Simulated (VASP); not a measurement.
Consider the following.

```
Fe2Si
1.0
   -1.32233     1.32233     4.32658
    1.32233    -1.32233     4.32658
    1.32233     1.32233    -4.32658
Fe Si
2 1
Direct
  0.33863   0.33863   0.00000
  0.66137   0.66137   0.00000
  0.00000   0.00000   0.00000
```

Calculation: LDA (Ceperley-Alder, Perdew-Zunger), VASP's LDA PAW potentials (set 64) (plane waves; VASP 6.6.1). Settings: 400 eV cut-off, 18×18×18 Γ-centred mesh, tetrahedra with Blöchl corrections, potentials Fe Si.

The run has a spin-polarised start.

Q: Predict the cell moment, energy per atom (σ→0), band gap (on the k-mesh) with the smallest direct gap where there is one.

A: 
```
Item                                                        Result
------------------------  ----------------------------------------
band gap (on the k-mesh)  none (metal, semimetal or under 0.01 eV)
cell moment                                                2.03 μB
energy per atom (σ→0)                               -8.583 eV/atom
```

Q: Give the moment on each site (PAW-sphere projection).

A: 
```tsv
site	moment (μB)
Fe1	1.03
Fe2	1.03
Si3	-0.03
```

The absolute energy has meaning only against runs of the same code, potentials and settings.

The structure comes from a computed database's Fe2Si entry (I4/mmm); how it stands against other phases isn't given here. It was relaxed first, which changed the volume by -6 %.
